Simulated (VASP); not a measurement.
# GeH₄, dipole of a molecule: which settings are enough?

GeH₄, molecule in box, 5 atoms in the cell. PBE; PAW potentials Ge_d, H (PBE set). VASP 6.6.1.

Wanted: dipole moment within 0.02 D; HOMO under the vacuum level within 0.05 eV; forces within 0.02 eV/Å.

Starting geometry: molecule relaxed first with the same functional.

POSCAR of the starting run:
```
GeH4
1.0
   12.3900000000      0.0000000000      0.0000000000
    0.0000000000     12.3900000000      0.0000000000
    0.0000000000      0.0000000000     12.3900000000
Ge H
1 4
Direct
    0.5036515565      0.4718216901      0.5176033853
    0.5962759475      0.4107960837      0.5725049194
    0.4037240525      0.4693864507      0.5905430227
    0.4771024584      0.4178321530      0.4094569773
    0.5375218586      0.5892039163      0.4979112701
```

The series start from vacuum between images (Å): 10; correction: IDIPOL 4 with LDIPOL; Cutoff ENCUT (eV): 400; SCF threshold EDIFF (eV): 1e-6; program: vasp_gam; NCORE: 1. Each series keeps the choices made before it, and each single choice may use up half of a tolerance.

## Vacuum between images (Å)

| Vacuum between images (Å) | Dipole moment (D) | HOMO under the vacuum level (eV) | Forces, largest deviation (eV/Å) | SCF iterations | Time (s) |
|---|---|---|---|---|---|
| 6 | 0.004 | 8.316 | 0.005 | 19 | 5.6 |
| 8 | 0.001 | 8.328 | 0.004 | 21 | 10 |
| 10 | 0.001 | 8.329 | 0.002 | 23 | 20 |
| 15 (reference) | 0.001 | 8.329 | 0.000 | 23 | 59 |

## Correction

| Correction | Dipole moment (D) | HOMO under the vacuum level (eV) | Forces, largest deviation (eV/Å) | SCF iterations | Time (s) |
|---|---|---|---|---|---|
| IDIPOL 4 with LDIPOL | 0.004 | 8.316 | 0.000 | 19 | 5.6 |
| IDIPOL 4 alone | 0.005 | 8.316 | 0.000 | 20 | 5.7 |
| IDIPOL 4, no DIPOL | no result | no result | no result | 120 | 30 |

## Cutoff ENCUT (eV)

| Cutoff ENCUT (eV) | Dipole moment (D) | HOMO under the vacuum level (eV) | Forces, largest deviation (eV/Å) | SCF iterations | Time (s) |
|---|---|---|---|---|---|
| 310 | 0.004 | 8.308 | 0.038 | 20 | 4.0 |
| 360 | 0.004 | 8.313 | 0.018 | 19 | 5.1 |
| 400 | 0.004 | 8.316 | 0.007 | 19 | 5.6 |
| 550 (reference) | 0.004 | 8.318 | 0.000 | 19 | 7.1 |

## SCF threshold EDIFF (eV)

| SCF threshold EDIFF (eV) | Dipole moment (D) | HOMO under the vacuum level (eV) | Forces, largest deviation (eV/Å) | SCF iterations | Time (s) |
|---|---|---|---|---|---|
| 0.0001 | 0.003 | 8.316 | 0.000 | 16 | 4.8 |
| 1e-5 | 0.004 | 8.316 | 0.000 | 18 | 5.3 |
| 1e-6 | 0.004 | 8.316 | 0.000 | 19 | 5.6 |
| 1e-7 (reference) | 0.004 | 8.316 | 0.000 | 21 | 6.1 |

## Program

| Program | Dipole moment (D) | HOMO under the vacuum level (eV) | Forces, largest deviation (eV/Å) | SCF iterations | Time (s) |
|---|---|---|---|---|---|
| vasp_gam | 0.003 | 8.316 | 0.000 | 16 | 4.8 |
| vasp_std | 0.003 | 8.316 | 0.000 | 16 | 4.8 |

## NCORE

| NCORE | Dipole moment (D) | HOMO under the vacuum level (eV) | Forces, largest deviation (eV/Å) | SCF iterations | Time (s) |
|---|---|---|---|---|---|
| 1 | 0.003 | 8.316 | 0.000 | 16 | 4.8 |
| 2 | 0.003 | 8.316 | 0.000 | 16 | 4.6 |
| 4 | 0.003 | 8.316 | 0.000 | 16 | 4.6 |

## Question

The rows run from the loosest to the tightest (no order: correction, program, NCORE). For each series: choose the loosest value from which every tighter one stays within half of the tolerance; where there is no order, keep the first row unless others stay within half of the tolerance and take at least 30 % less time, and then take the fastest.

## Answer

- vacuum between images (Å): 6
- correction: IDIPOL 4 with LDIPOL
- Cutoff ENCUT (eV): 400
- SCF threshold EDIFF (eV): 0.0001
- program: vasp_gam
- NCORE: 1

## All choices together

| Input | Dipole moment (D) | HOMO under the vacuum level (eV) | Forces, largest deviation (eV/Å) | Time (s) |
|---|---|---|---|---|
| program defaults, 6 A between images, energy correction only (naive) | 0.006 | 8.309 | 0.024 | 1.4 |
| chosen settings | 0.003 | 8.316 | 0.002 | 4.8 |
| reference settings throughout | 0.001 | 8.331 | 0.000 | 97 |

The tolerance is met.

## The input

INCAR:
```
SYSTEM = GeH4
PREC = Accurate
ENCUT = 400
EDIFF = 1E-4
ISMEAR = 0
SIGMA = 0.01
LREAL = .False.
LASPH = .True.
ALGO = Normal
NELM = 120
LWAVE = .False.
LCHARG = .False.
GGA = PE
ISYM = 0
IDIPOL = 4
DIPOL = 0.5 0.5 0.5
LDIPOL = .True.
LVHAR = .True.
```

KPOINTS:
```
Automatic mesh
0
Gamma
  1 1 1
  0 0 0
```

POSCAR:
```
GeH4
1.0
    8.3900000000      0.0000000000      0.0000000000
    0.0000000000      8.3900000000      0.0000000000
    0.0000000000      0.0000000000      8.3900000000
Ge H
1 4
Direct
    0.5053924654      0.4583874541      0.5259959408
    0.6421762801      0.3682673989      0.6070722230
    0.3578237199      0.4547911947      0.6337101372
    0.4661858712      0.3786579709      0.3662898628
    0.5554107066      0.6317326011      0.4969154513
```

Commands:
```
cat potpaw_PBE.64/Ge_d/POTCAR potpaw_PBE.64/H/POTCAR > POTCAR
mpirun -np 4 vasp_gam > vasp.out
```

The chosen input took VASP 6.6.1 4.8 s on 4 cores (Intel Xeon 6975P-C (Granite Rapids)), a shared host.

## An input that fails: too few electronic steps

The electronic loop stops at its limit of 5 steps.

Changes against the starting input:
```
- NELM = 120
+ NELM = 5
```
